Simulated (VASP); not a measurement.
Method: PBEsol GGA, VASP's PBE PAW potentials (set 64) (plane waves; VASP).

Input for VASP

**INCAR**
```
! general
SYSTEM  = NbB
PREC    = Accurate
ENCUT   = 520   ! plane-wave cut-off (eV)
LREAL   = .False.
LASPH   = .True.
ICHARG  = 11   ! fixed density

! electronic loop
EDIFF   = 1E-7   ! SCF stop (eV)
NELM    = 100
ALGO    = Normal   ! blocked Davidson
LMAXMIX = 4

! smearing
ISMEAR  = 0
SIGMA   = 0.05

! functional
GGA     = PS   ! PBEsol

! output
LWAVE   = .False.
LCHARG  = .False.
LORBIT  = 11   ! lm-projected
```

KPOINTS:
```
k-points along high-symmetry lines
15
Line-mode
Reciprocal
  0.000000   0.000000   0.000000 ! GAMMA
  0.500000  -0.000000   0.500000 ! X

  0.500000  -0.000000   0.500000 ! X
  0.625000   0.250000   0.625000 ! U

  0.375000   0.375000   0.750000 ! K
  0.000000   0.000000   0.000000 ! GAMMA

  0.000000   0.000000   0.000000 ! GAMMA
  0.500000   0.500000   0.500000 ! L

  0.500000   0.500000   0.500000 ! L
  0.500000   0.250000   0.750000 ! W

  0.500000   0.250000   0.750000 ! W
  0.500000  -0.000000   0.500000 ! X
```

POSCAR:
```
NbB
1
    0.0000000000     2.2875889793     2.2875889793
    2.2875889793     0.0000000000     2.2875889793
    2.2875889793     2.2875889793     0.0000000000
Nb B
1 1
Direct
  0.0000000000   0.0000000000   0.0000000000
  0.5000000000   0.5000000000   0.5000000000
```

POTCAR, in this order: Nb_sv B (PBE.64 set). Program: vasp_std. Read from the step before: CHGCAR.

The run wrote:

OSZICAR:
```
       N       E                     dE             d eps       ncg     rms          rms(c)
DAV:   1     0.132266361329E+03    0.13227E+03   -0.88496E+03  2160   0.135E+03
DAV:   2    -0.100522314259E+02   -0.14232E+03   -0.13542E+03  2480   0.452E+02
DAV:   3    -0.165721990627E+02   -0.65200E+01   -0.61327E+01  3172   0.787E+01
DAV:   4    -0.169921357544E+02   -0.41994E+00   -0.41561E+00  3236   0.186E+01
DAV:   5    -0.170060063477E+02   -0.13871E-01   -0.13838E-01  3240   0.282E+00
DAV:   6    -0.170063254422E+02   -0.31909E-03   -0.31906E-03  3128   0.378E-01
DAV:   7    -0.170063297543E+02   -0.43121E-05   -0.43128E-05  3080   0.364E-02
DAV:   8    -0.170063298383E+02   -0.84000E-07   -0.82830E-07  2616   0.503E-03
   1 F= -.17006330E+02 E0= -.17005364E+02  d E =-.193251E-02
```

OUTCAR:
```
 val. band max:       10.9001711834   @ k =   0.1429   0.1429   0.1429

 cond. band min:      10.9247420903   @ k =   0.5446   0.0893   0.5446



 k-point     1 :       0.0000    0.0000    0.0000
  band No.  band energies     occupation
      1     -44.1515      2.00000
      2     -19.9743      2.00000
      3     -19.9743      2.00000
      4     -19.9743      2.00000
      5       0.5314      2.00000
      6      10.0941      2.00000
      7      10.0941      2.00000
      8      10.0941      2.00000
      9      11.5988      0.00000
     10      11.5988      0.00000
     11      13.5085      0.00000
     12      13.5085      0.00000

 k-point     2 :       0.0357    0.0000    0.0357
  band No.  band energies     occupation
      1     -44.1502      2.00000
      2     -19.9823      2.00000
      3     -19.9772      2.00000
      4     -19.9772      2.00000
      5       0.5764      2.00000
      6      10.0446      2.00000
      7      10.0827      2.00000
      8      10.0827      2.00000
      9      11.1828      0.00000
     10      11.6152      0.00000
     11      13.5760      0.00000
     12      13.5760      0.00000

 k-point     3 :       0.0714    0.0000    0.0714
  band No.  band energies     occupation
      1     -44.1463      2.00000
      2     -20.0058      2.00000
      3     -19.9860      2.00000
      4     -19.9860      2.00000
      5       0.7093      2.00000
      6       9.9026      2.00000
      7      10.0556      2.00000
      8      10.0556      2.00000
      9      10.4034      2.00000
     10      11.6638      0.00000
     11      13.7678      0.00000
     12      13.7678      0.00000

 k-point     4 :       0.1071    0.0000    0.1071
  band No.  band energies     occupation
      1     -44.1400      2.00000
      2     -20.0436      2.00000
      3     -20.0001      2.00000
      4     -20.0001      2.00000
      5       0.9240      2.00000
      6       9.5890      2.00000
      7       9.6859      2.00000
...
```

The bands are those of a metal: band 9 is empty at Γ and filled a little way towards X. The "val. band max" and "cond. band min" lines therefore don't mark a band gap.

The density is held fixed in this step, so its total energy and stress have no physical meaning.

The structure was generated: NbB was put into the rock salt type (Fm-3m), which need not be its known phase. It was relaxed first, which changed the volume by -38 %.
